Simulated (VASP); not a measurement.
A hop in Fe (bcc): Ni into a Fe vacancy, in a supercell of 53 atoms. Nudged elastic band with 3 images between relaxed ends, without a climbing image, so the barrier is a lower bound. Method: PBE GGA, VASP's PBE PAW potentials (set 64) (plane waves; VASP 6.6.1). Run with PREC = Normal, LREAL = Auto, ISYM = 0, 400 eV cut-off, 2×2×2 Monkhorst-Pack mesh, first-order Methfessel-Paxton smearing of 0.10 eV, potentials Fe Ni. Spin-polarized, started ferromagnetic.

First end (POSCAR):

```
Fe52Ni
1.0
     8.501193    0.000000    0.000000
     0.000000    8.501193    0.000000
     0.000000    0.000000    8.501193
Fe Ni
52 1
Direct
     0.999632    0.999349    0.999894
     0.333902    0.000012    0.000082
     0.667204    0.999077    0.999457
     0.000051    0.333612    0.000242
     0.000029    0.999714    0.334161
     0.167114    0.166905    0.167286
     0.332432    0.332245    0.998442
     0.332535    0.998299    0.332581
     0.501255    0.166697    0.167053
     0.667657    0.332858    0.000036
     0.667715    0.999564    0.333247
     0.833402    0.166684    0.167250
     0.999249    0.666827    0.999517
     0.998470    0.332148    0.332650
     0.166841    0.501092    0.166974
     0.333038    0.667547    0.999830
     0.999440    0.998923    0.667441
     0.167009    0.166626    0.501440
     0.499300    0.499385    0.163193
     0.667441    0.667237    0.999588
     0.333219    0.999598    0.667805
     0.499730    0.162709    0.499607
     0.662341    0.339597    0.340059
     0.832096    0.499942    0.168285
     0.667730    0.998912    0.667678
     0.832207    0.167624    0.500531
     0.999847    0.667289    0.333232
     0.166879    0.833192    0.167099
     0.000108    0.332687    0.667896
     0.163242    0.499351    0.499468
     0.339668    0.662513    0.339714
     0.500120    0.831950    0.168109
     0.167150    0.166752    0.833525
     0.340147    0.339620    0.662300
     0.661737    0.661571    0.340752
     0.833010    0.832634    0.166823
     0.500404    0.167842    0.832280
     0.662211    0.339989    0.662107
     0.840274    0.499469    0.500078
     0.833241    0.166358    0.833245
     0.999485    0.667061    0.667685
     0.168000    0.831891    0.500400
     0.168194    0.499961    0.832104
     0.340633    0.661573    0.661816
     0.499823    0.839763    0.499927
     0.499878    0.499513    0.840087
     0.660131    0.659592    0.660337
     0.832651    0.832157    0.500763
     0.832712    0.500181    0.832743
     0.166739    0.832870    0.833185
     0.500585    0.832332    0.832752
     0.833207    0.832829    0.833273
     0.335876    0.335466    0.335799
```

Last end:

```
Fe52Ni
1.0
     8.501193    0.000000    0.000000
     0.000000    8.501193    0.000000
     0.000000    0.000000    8.501193
Fe Ni
52 1
Direct
     1.000433    1.000008    1.000662
     0.333114    0.000970    0.000989
     0.666995    1.000242    1.000695
     0.000872    0.332753    0.001083
     0.000825    1.000719    0.333177
     0.173319    0.173297    0.173689
     0.333640    0.333473    0.993632
     0.333837    0.993476    0.333911
     0.492889    0.171577    0.171905
     0.665453    0.332957    0.001530
     0.665611    1.000954    0.333338
     0.834200    0.165718    0.166134
     1.000322    0.666429    1.000585
     0.993470    0.333412    0.333862
     0.171647    0.492792    0.171719
     0.333055    0.665395    1.001375
     1.000714    1.000156    0.667000
     0.172006    0.171440    0.493091
     0.493461    0.493643    0.171138
     0.666420    0.666134    1.000235
     0.333387    1.001093    0.665642
     0.494176    0.170546    0.494013
     0.670164    0.333678    0.334206
     0.833469    0.500043    0.166074
     0.666742    0.999638    0.666785
     0.833742    0.165432    0.500670
     1.001425    0.665208    0.333275
     0.165987    0.834228    0.166009
     0.001632    0.332788    0.665692
     0.171217    0.493341    0.493541
     0.333906    0.670399    0.333970
     0.500346    0.833561    0.165749
     0.166054    0.165705    0.834390
     0.334215    0.333632    0.670279
     0.666657    0.666347    0.332312
     0.834189    0.833826    0.166548
     0.500662    0.165508    0.833799
     0.666761    0.331801    0.666777
     0.835124    0.500561    0.501212
     0.834441    0.165801    0.834396
     1.000248    0.666169    0.666701
     0.165777    0.833503    0.500507
     0.165842    0.500148    0.833806
     0.332223    0.666344    0.666663
     0.501043    0.834697    0.501120
     0.500904    0.500606    0.835082
     0.666262    0.665861    0.666455
     0.833555    0.832960    0.499888
     0.833377    0.499095    0.833499
     0.166380    0.833966    0.834305
     0.499680    0.833193    0.833591
     0.833995    0.833388    0.834103
     0.497794    0.497647    0.497682
```

Question: Predict the energy profile and the barrier.

Answer: 
```
image  path length (Å)  E − E(first end) (eV)
-----  ---------------  ---------------------
0                 0.00                  0.000
1                 0.63                  0.328
2                 1.26                  0.477
3                 1.88                  0.329
4                 2.51                  0.000
```
The highest image is number 2 (counting the first end as 0), 1.26 Å along the path. The barrier is 0.48 eV forward and 0.48 eV back; the ends differ by 0.00 eV. The 2×2×2 mesh is coarse for a metal cell this small, so the barrier is a rough value for this setup, not a converged PBE one.

The cell is a supercell with a defect, built from Fe (bcc): Ni into a Fe vacancy.
